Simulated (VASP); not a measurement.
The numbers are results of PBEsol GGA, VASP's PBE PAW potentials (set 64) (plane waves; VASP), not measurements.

VASP ran on this input.

**KPOINTS**
```
kpoints
0
gamma
  10 10 3
0 0 0
```

**POSCAR**
```
TaS2
1
    3.2894675610    -0.0000000182    -0.0000000000
   -1.6447343118     2.8487625673     0.0000000000
    0.0000000000    -0.0000000000    12.5782690524
Ta S
2 4
Direct
  0.3333330000   0.6666670000   0.2500000000
  0.6666670000   0.3333330000   0.7500000000
  0.3333330000   0.6666670000   0.6257436898
  0.6666670000   0.3333330000   0.1257436898
  0.6666670000   0.3333330000   0.3742563102
  0.3333330000   0.6666670000   0.8742563102
```

INCAR:
```
GGA = PS   # PBEsol
PREC = Accurate
ISMEAR = 1   # Methfessel-Paxton
ISIF = 3
NSW = 60   # most ionic steps
LASPH = T   # aspherical one-centre terms
LWAVE = F
IBRION = 2   # conjugate gradients
LREAL = F
SIGMA = 0.1
EDIFFG = -0.02   # ionic stop
EDIFF = 1E-6   # SCF stop (eV)
NELM = 100
LCHARG = F
SYSTEM = TaS2
ALGO = Normal
LMAXMIX = 6   # l cut-off of mixed one-centre charges
ENCUT = 400   # plane-wave cut-off (eV)
```

POTCAR, in this order: Ta_pv S (PBE.64 set). Program: vasp_std.

Task: What will the output report for the number of irreducible k-points (NKPTS), number of bands (NBANDS), largest plane-wave count, number of space-group operations, FFT grid (NGX, NGY, NGZ)?

Result: 
| Quantity | Value |
|---|---|
| number of irreducible k-points (NKPTS) | 28 |
| number of bands (NBANDS) | 27 |
| largest plane-wave count | 2183 |
| number of space-group operations | 24 |
| FFT grid (NGX, NGY, NGZ) | 24 × 24 × 84 |

The structure was generated: TaS2 was put into the 2H-MoS2 type (P6_3/mmc), which need not be its known phase. This run relaxes it. Symmetry was kept, so distortions that lower it aren't found. The start is the result of an earlier pass.
